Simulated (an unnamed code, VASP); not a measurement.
# Cross-check of SnO between VASP and the unnamed code, part 2 of 2

Aim: how closely do two programs agree when they are given the same cell, functional and k mesh? The cell is generated by rule, not measured, and may not be a known phase. The cell is taken from a series of runs on this material, whose earlier steps may have relaxed or scaled it; both programs get it as it stands.

VASP 6.6.1 and the unnamed code.

So far. Step 5 (unnamed code: single point, LDA): The run ends at a pressure of 0.02 GPa, with forces up to 0.27 eV/Å.

## 6. VASP: single point, LDA

Level of this step: LDA; plane waves and PAW (Sn_d, O); invented cell (VASP).

The same cell, functional (in two slightly different forms), mesh and smearing now go to VASP, with its own data sets and cutoff.

The input, INCAR:

```
SYSTEM = SnO
PREC = Accurate
ENCUT = 600
EDIFF = 1E-06
NELM = 120
ISMEAR = 1
SIGMA = 0.15
LREAL = .FALSE.
ALGO = Normal
GGA = PW92
NBANDS = 49
LORBIT = 11
LWAVE = .FALSE.
LCHARG = .FALSE.
ISIF = 2
LASPH = .TRUE.
GGA_COMPAT = .FALSE.
KPAR = 2
```

The input, POSCAR:

```
SnO
1.0
    0.0000000000      0.0000000000     -5.3229920242
    5.3229920242      0.0000000000      0.0000000000
    2.6614960121     -5.3229920242     -2.6614960121
Sn O
4 4
Direct
    0.7495796050      0.2495796050      0.5008407898
    0.2504203948      0.7504203948      0.4991592104
    0.4999999999      0.4999999999      0.0000000001
    0.9999999999      0.9999999999      0.0000000001
    0.6356272077      0.6143727921      0.2500000001
    0.1143727921      0.1356272077      0.2500000001
    0.3643727921      0.8643727921      0.7500000001
    0.8856272077      0.3856272077      0.7500000001
```

The input, KPOINTS:

```
Automatic mesh
0
Gamma
8 8 8
0 0 0
```

The projector-augmented-wave data sets are Sn_d and O (LDA family, release 64).

Launch:

```sh
$ mpirun -np 2 vasp_std
```

Numbers of over 12 decimals in the logs are rounded to 6 here.

The log of the run:

```text
[banner, memory and clock lines left out]
running    2 mpi-ranks, on    1 nodes
[...]
[... a notice as in an earlier step ...]

 LDA part: xc-table for (Slater(with rela. corr.)+PW92), standard interpolation
 POSCAR, INCAR and KPOINTS ok, starting setup
[...]
entering main loop
       N       E                     dE             d eps       ncg     rms          rms(c)
DAV:   1     0.109707975111E+04    0.10971E+04   -0.40930E+04  6235   0.264E+03
DAV:   2     0.177439032308E+03   -0.91964E+03   -0.88480E+03  5782   0.748E+02
DAV:   3    -0.336415820119E+02   -0.21108E+03   -0.19900E+03  6577   0.262E+02
DAV:   4    -0.546492347287E+02   -0.21008E+02   -0.20350E+02  6953   0.820E+01
[...]
DAV:  13    -0.472825839206E+02    0.46549E-05   -0.51675E-05  8362   0.527E-02    0.748E-03
DAV:  14    -0.472825843657E+02   -0.44516E-06   -0.10567E-05  6601   0.314E-02    0.101E-02
DAV:  15    -0.472825834284E+02    0.93730E-06   -0.22242E-06  5490   0.159E-02
   1 F= -.47282583E+02 E0= -.47282235E+02  d E =-.104653E-02
```

Hardware: 2 MPI ranks of Intel Xeon Platinum 8488C (Sapphire Rapids), shared host.

Parts of OUTCAR (step 6):

```text
  Total        0.1041043     -0.1644989      0.1041043      0.0000000      0.0000000      0.0000000
  in kB        1.1058893     -1.7474551      1.1058893      0.0000000      0.0000000      0.0000000
  external PRESSURE =       0.1547745 kB  Pullay stress =       0.0000000 kB

 POSITION                                       TOTAL-FORCE (eV/Angst)
 -----------------------------------------------------------------------------------
      2.66150     -2.66597     -5.32299        -0.000000     -0.152453      0.000000
      5.32299     -2.65702     -2.66150        -0.000000      0.152453      0.000000
      2.66150     -0.00000     -2.66150        -0.000000      0.000000      0.000000
      5.32299     -0.00000     -5.32299        -0.000000      0.000000      0.000000
      3.93568     -1.33075     -4.04881        -0.180174     -0.031251     -0.180174
      1.38732     -1.33075     -1.27418         0.180174     -0.031251      0.180174
      6.59717     -3.99224     -3.93568        -0.180174      0.031251      0.180174
      4.04881     -3.99224     -6.71031         0.180174      0.031251     -0.180174
 -----------------------------------------------------------------------------------
    total drift:                               -0.000001      0.000005     -0.000001

  FREE ENERGIE OF THE ION-ELECTRON SYSTEM (eV)
  ---------------------------------------------------
  free  energy   TOTEN  =       -47.2825834284 eV

  energy  without entropy=      -47.2815369031  energy(sigma->0) =      -47.28223459

[... 2 parts as in an earlier step ...]

[... 1 further part left out ...]
[key lines of the parts left out:]
E-fermi :   6.4141
```

The run ends at a pressure of 0.02 GPa, with forces up to 0.26 eV/Å.

## 7. Comparison

Both answers:

```tsv
quantity	unnamed code	VASP	difference
pressure (GPa)	0.02	0.02	0.00
```

Forces (eV/Å; atoms numbered as in POSCAR):

```tsv
atom	unnamed code x, y, z	VASP x, y, z
Sn1	0.000, -0.131, 0.000	0.000, -0.152, 0.000
Sn2	0.000, 0.131, 0.000	0.000, 0.152, 0.000
Sn3	0.000, 0.000, 0.000	0.000, 0.000, 0.000
Sn4	0.000, 0.000, 0.000	0.000, 0.000, 0.000
O5	-0.190, -0.035, -0.190	-0.180, -0.031, -0.180
O6	0.190, -0.035, 0.190	0.180, -0.031, 0.180
O7	-0.190, 0.035, 0.190	-0.180, 0.031, 0.180
O8	0.190, 0.035, -0.190	0.180, 0.031, -0.180
```

The forces differ by 8.8 meV/Å r.m.s., which is 7.7 % of the r.m.s. force of 0.11 eV/Å (both taken over all components).

## 8. The unnamed code: single point, LDA

With cell and atoms fixed, the geometry can't cause a difference; cores, projectors, grids and the points listed under the comparison can.

The cell is taken from a series of runs on this material, whose earlier steps may have relaxed or scaled it; both programs get it as it stands.

The input, input.yaml:

```yaml
crystal:
  lattice:
    - [0.0, 0.0, -5.3229920242]
    - [5.3229920242, 0.0, 0.0]
    - [2.6614960121, -5.3229920242, -2.6614960121]
  atoms:
    - { symbol: Sn, position: [0.749264309, 0.249264309, 0.501471382] }
    - { symbol: Sn, position: [0.250735691, 0.750735691, 0.498528618] }
    - { symbol: Sn, position: [0.5, 0.5, 0.0] }
    - { symbol: Sn, position: [0.0, 0.0, 0.0] }
    - { symbol: O, position: [0.6435976137, 0.6064023863, 0.25] }
    - { symbol: O, position: [0.1064023863, 0.1435976137, 0.25] }
    - { symbol: O, position: [0.3564023863, 0.8564023863, 0.75] }
    - { symbol: O, position: [0.8935976137, 0.3935976137, 0.75] }
kpoints:
  mp_grid: { grid: [8, 8, 8] }
hamiltonian:
  xc: lda
scf:
  occupations: { method: methfessel_paxton, width: 0.15 }
output:
  forces: true
  stress: true
  eigenvalues: true
```

Launch:

```sh
$ dft run input.yaml --threads 4 --pin off --max-ram 7168MiB --backend cpu --events-out ev --progress --plain --runs-dir out
```

The log of the run:

```text
[...]
Crystal: 8 atoms, lattice volume = 150.823 Å³
Basis set: ecut = 420 eV, 2913 PW (Γ)
Bands: 48, of which v1, the nominal top of the filled ones, is band 40 counted from 1 (39 counted from 0)
Symmetry: 8 space group operations
[...]
k-points: 59 of 512 (time reversal used)
[...]
k-point 0: bands = [... 36 lower, 5.0897, 8.0064, 8.8744, 9.0110, 9.2241, 10.1483, 10.1483, 11.6121, ... 4 higher]
  k-point 1: bands = [... 36 lower, 5.2511, 7.9583, 8.7642, 8.9847, 9.3837, 9.6677, 9.6677, 12.1403, ... 4 higher]
  k-point 2: bands = [... 36 lower, 5.6775, 7.7367, 8.6580, 8.9185, 8.9493, 8.9493, 9.7239, 12.5800, ... 4 higher]
  k-point 58: bands = [... 36 lower, 6.9685, 7.1040, 7.1040, 7.2091, 10.5271, 10.6503, 10.6503, 10.7630, ... 4 higher]
[key lines of the parts left out:]
SCF converged after 8 iterations
Free energy (F): -25735.496309 eV
Fermi energy:    8.919514 eV
P = ⅓ Tr σ = 0.0646 GPa (0.646 kbar)
```

The job ended after 9.8 s (4 threads of Arm Neoverse V2, shared host).

The run ends at a pressure of 0.06 GPa, with forces up to 0.38 eV/Å.

## 9. VASP: single point, LDA

The same cell, functional (in two slightly different forms), mesh and smearing now go to VASP, with its own data sets and cutoff.

INCAR is that of step 6.

The input, POSCAR:

```
SnO
1.0
    0.0000000000      0.0000000000     -5.3229920242
    5.3229920242      0.0000000000      0.0000000000
    2.6614960121     -5.3229920242     -2.6614960121
Sn O
4 4
Direct
    0.7492643090      0.2492643090      0.5014713820
    0.2507356910      0.7507356910      0.4985286180
    0.5000000000      0.5000000000      0.0000000000
    1.0000000000      1.0000000000      0.0000000000
    0.6435976137      0.6064023863      0.2500000000
    0.1064023863      0.1435976137      0.2500000000
    0.3564023863      0.8564023863      0.7500000000
    0.8935976137      0.3935976137      0.7500000000
```

KPOINTS is that of step 6.

Launch:

```sh
$ mpirun -np 2 vasp_std
```

The log of the run:

```text
[... set-up lines as in an earlier step ...]
 entering main loop
       N       E                     dE             d eps       ncg     rms          rms(c)
DAV:   1     0.109686411806E+04    0.10969E+04   -0.40927E+04  6249   0.264E+03
DAV:   2     0.176229465878E+03   -0.92063E+03   -0.88567E+03  5814   0.747E+02
DAV:   3    -0.339330928140E+02   -0.21016E+03   -0.19838E+03  6552   0.261E+02
DAV:   4    -0.547457790609E+02   -0.20813E+02   -0.20173E+02  6928   0.819E+01
[...]
DAV:  12    -0.473594262877E+02   -0.33375E-04   -0.54543E-04  7083   0.120E-01    0.190E-02
DAV:  13    -0.473594251614E+02    0.11263E-05   -0.51216E-05  8451   0.532E-02    0.834E-03
DAV:  14    -0.473594251032E+02    0.58200E-07   -0.44658E-06  5924   0.243E-02
   1 F= -.47359425E+02 E0= -.47359263E+02  d E =-.485511E-03
```

From OUTCAR (step 9):

```text
  Total        0.3084586     -0.3763216      0.3084586      0.0000000      0.0000000      0.0000000
  in kB        3.2767249     -3.9976268      3.2767249      0.0000000      0.0000000      0.0000000
  external PRESSURE =       0.8519410 kB  Pullay stress =       0.0000000 kB

 POSITION                                       TOTAL-FORCE (eV/Angst)
 -----------------------------------------------------------------------------------
      2.66150     -2.66933     -5.32299        -0.000000     -0.286909      0.000000
      5.32299     -2.65366     -2.66150        -0.000000      0.286909      0.000000
      2.66150      0.00000     -2.66150        -0.000000      0.000000      0.000000
      0.00000      0.00000      0.00000        -0.000000      0.000000      0.000000
      3.89325     -1.33075     -4.09124        -0.250409     -0.074978     -0.250409
      1.42974     -1.33075     -1.23175         0.250409     -0.074978      0.250409
      6.55475     -3.99224     -3.89325        -0.250409      0.074978      0.250409
      4.09124     -3.99224     -6.75273         0.250409      0.074978     -0.250409
 -----------------------------------------------------------------------------------
    total drift:                               -0.000003      0.000001      0.000003

  FREE ENERGIE OF THE ION-ELECTRON SYSTEM (eV)
  ---------------------------------------------------
  free  energy   TOTEN  =       -47.3594251032 eV

  energy  without entropy=      -47.3589395924  energy(sigma->0) =      -47.35926327

[... 2 parts as in an earlier step ...]

[... 1 further part left out ...]
[key lines of the parts left out:]
E-fermi :   6.3789
```

The run ends at a pressure of 0.09 GPa, with forces up to 0.36 eV/Å.

## 10. Comparison

Compared:

```tsv
quantity	unnamed code	VASP	difference
pressure (GPa)	0.06	0.09	-0.02
```

Forces (eV/Å; atoms numbered as in POSCAR):

```tsv
atom	unnamed code x, y, z	VASP x, y, z
Sn1	0.000, -0.250, 0.000	0.000, -0.287, 0.000
Sn2	0.000, 0.250, 0.000	0.000, 0.287, 0.000
Sn3	0.000, 0.000, 0.000	0.000, 0.000, 0.000
Sn4	0.000, 0.000, 0.000	0.000, 0.000, 0.000
O5	-0.265, -0.083, -0.265	-0.250, -0.075, -0.250
O6	0.265, -0.083, 0.265	0.250, -0.075, 0.250
O7	-0.265, 0.083, 0.265	-0.250, 0.075, 0.250
O8	0.265, 0.083, -0.265	0.250, 0.075, -0.250
```

The forces differ by 14 meV/Å r.m.s., which is 8.2 % of the r.m.s. force of 0.17 eV/Å (both taken over all components).

## 11. What came out

| Property | Result |
| --- | --- |
| r.m.s. force difference (single point, LDA) | 4.6 meV/Å |
| r.m.s. force difference (single point, LDA) | 8.8 meV/Å |
| r.m.s. force difference (single point, LDA) | 14 meV/Å |

The r.m.s. force difference is 14 meV/Å (single point, LDA), beyond the 12 meV/Å picked in this series as the mark of a large difference. No further run was made for the single point, LDA pair, so its cause stays open. 4 further runs on this material are not shown. How closely two codes agree says nothing of how well the functional describes the real material.

[Lines on the potential files, build, host, timing and source positions are cut from VASP's logs without a mark.]

[Logs are printed without paths, hosts, clocks, repeated set-up lines and the standing remarks that a program may print on its own settings, such as how far it seeks lower states.]

[Hosts, paths, dates, database ids (printed as entryN), source tags and the programs' standing remarks are cut or masked in the printed files.]
